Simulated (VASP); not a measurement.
VASP ran on this input.

### KPOINTS
```
Automatic mesh
0
Monkhorst-Pack
10 9 3
0 0 0
```

POSCAR:
```
TiAl
1
    2.8866000000     0.0000000000     0.0000000000
    0.0000000000     2.8866000000     0.0000000000
    0.0000000000     0.0000000000     4.1514000000
Ti Al
1 1
Direct
  0.0000000000   0.0000000000   0.0000000000
  0.5000000000   0.5000000000   0.5000000000
```

### INCAR
```
SYSTEM = TiAl
PREC = Accurate
ENCUT = 400
EDIFF = 1E-6
NELM = 100
ALGO = Normal
LREAL = .FALSE.
LASPH = .TRUE.
ISMEAR = 1
SIGMA = 0.1
GGA = PE
LMAXMIX = 4
LWAVE = .FALSE.
LCHARG = .FALSE.
ISIF = 2
```

POTCAR, in this order: Ti_sv Al (PBE.64 set). Program: vasp_std.

The run wrote:

### standard output
```
 POSCAR found type information on POSCAR TiAl
 POSCAR found :  2 types and       2 ions
 Reading from existing POTCAR
 Reading from existing POTCAR
 LDA part: xc-table for (Slater+PW92), standard interpolation

 -----------------------------------------------------------------------------
|                                                                             |
|           W    W    AA    RRRRR   N    N  II  N    N   GGGG   !!!           |
|           W    W   A  A   R    R  NN   N  II  NN   N  G    G  !!!           |
|           W    W  A    A  R    R  N N  N  II  N N  N  G       !!!           |
|           W WW W  AAAAAA  RRRRR   N  N N  II  N  N N  G  GGG   !            |
|           WW  WW  A    A  R   R   N   NN  II  N   NN  G    G                |
|           W    W  A    A  R    R  N    N  II  N    N   GGGG   !!!           |
|                                                                             |
|     Your reciprocal lattice and k-lattice belong to different lattice       |
|     classes:                                                                |
|                                                                             |
|        The reciprocal lattice is simple tetragonal,                         |
|        whereas your k-lattice is simple orthorhombic.                       |
|                                                                             |
|     Results are often still useful ...                                      |
|                                                                             |
 -----------------------------------------------------------------------------

 POSCAR, INCAR and KPOINTS ok, starting setup
 WAVECAR not read
 entering main loop
       N       E                     dE             d eps       ncg     rms          rms(c)
DAV:   1     0.750130048911E+02    0.75013E+02   -0.64628E+03  1100   0.114E+03
DAV:   2    -0.885104474845E+01   -0.83864E+02   -0.81271E+02  1121   0.297E+02
DAV:   3    -0.138968358100E+02   -0.50458E+01   -0.48356E+01  1732   0.716E+01
DAV:   4    -0.140513436069E+02   -0.15451E+00   -0.15059E+00  1399   0.106E+01
DAV:   5    -0.140576208830E+02   -0.62773E-02   -0.62685E-02  1608   0.190E+00    0.925E+00
DAV:   6    -0.125522977329E+02    0.15053E+01   -0.14623E+01  1370   0.394E+01    0.367E+00
DAV:   7    -0.123542474461E+02    0.19805E+00   -0.17043E+00  1284   0.133E+01    0.176E+00
DAV:   8    -0.123360329375E+02    0.18215E-01   -0.24914E-01  1234   0.560E+00    0.696E-01
DAV:   9    -0.123302803536E+02    0.57526E-02   -0.57677E-02  1297   0.305E+00    0.232E-01
DAV:  10    -0.123302081014E+02    0.72252E-04   -0.22329E-03  1321   0.521E-01    0.567E-02
DAV:  11    -0.123301668744E+02    0.41227E-04   -0.65488E-04  1414   0.253E-01    0.405E-02
DAV:  12    -0.123301688871E+02   -0.20126E-05   -0.22371E-05  1294   0.512E-02    0.143E-02
DAV:  13    -0.123301677817E+02    0.11053E-05   -0.40880E-06  1210   0.155E-02    0.643E-03
DAV:  14    -0.123301678630E+02   -0.81231E-07   -0.50986E-07   630   0.896E-03
   1 F= -.12330168E+02 E0= -.12329950E+02  d E =-.652713E-03
```

### OUTCAR
```
------------------------ aborting loop because EDIFF is reached ----------------------------------------
  FORCE on cell =-STRESS in cart. coord.  units (eV):
  Direction    XX          YY          ZZ          XY          YZ          ZX
  --------------------------------------------------------------------------------------
  Total       -1.3337204     -1.3337204     -1.5005009      0.0000000     -0.0000000      0.0000000
  in kB      -61.7742630    -61.7742630    -69.4990768      0.0000000     -0.0000000      0.0000000
  external PRESSURE =     -64.3492009 kB  Pullay stress =       0.0000000 kB
  volume of cell :       34.59
      direct lattice vectors                 reciprocal lattice vectors
     2.886600000  0.000000000  0.000000000     0.346428324  0.000000000  0.000000000
     0.000000000  2.886600000  0.000000000     0.000000000  0.346428324  0.000000000
     0.000000000  0.000000000  4.151400000     0.000000000  0.000000000  0.240882594
 POSITION                                       TOTAL-FORCE (eV/Angst)
 -----------------------------------------------------------------------------------
      0.00000      0.00000      0.00000         0.000000      0.000000      0.000000
      1.44330      1.44330      2.07570         0.000000      0.000000      0.000000
 -----------------------------------------------------------------------------------
    total drift:                                0.000000      0.000000     -0.000000
  FREE ENERGIE OF THE ION-ELECTRON SYSTEM (eV)
  ---------------------------------------------------
  free  energy   TOTEN  =       -12.3301678630 eV

  energy  without entropy=      -12.3295151501  energy(sigma->0) =      -12.32995029
```
(Selected blocks of OUTCAR.)

### Question
From input and log, find the fault in this run and mend it.

### Answer
The cause: the mesh has unequal divisions along equivalent axes and breaks the lattice's symmetry. It is also coarse along c, with 3 divisions against 7 in the mended mesh, so the shifts below don't come from the broken symmetry alone. The run ends without an error. Against the sound run, the energy per atom (σ→0) rises by 0.006 eV/atom; the pressure increases by 0.19 GPa. To mend it, correct KPOINTS.
**KPOINTS**
```
Automatic mesh
0
Gamma
10 10 7
0 0 0
```
The mended run (PBE GGA, plane waves, VASP's PBE PAW potentials (set 64)) converges, and its OSZICAR ends with
```
   1 F= -.12342463E+02 E0= -.12341643E+02  d E =-.246046E-02
```

The compound is TiAl in the L1_0 structure. The cell was not relaxed at this level. The electron count is odd and the run is not spin-polarised, which forces a metal.
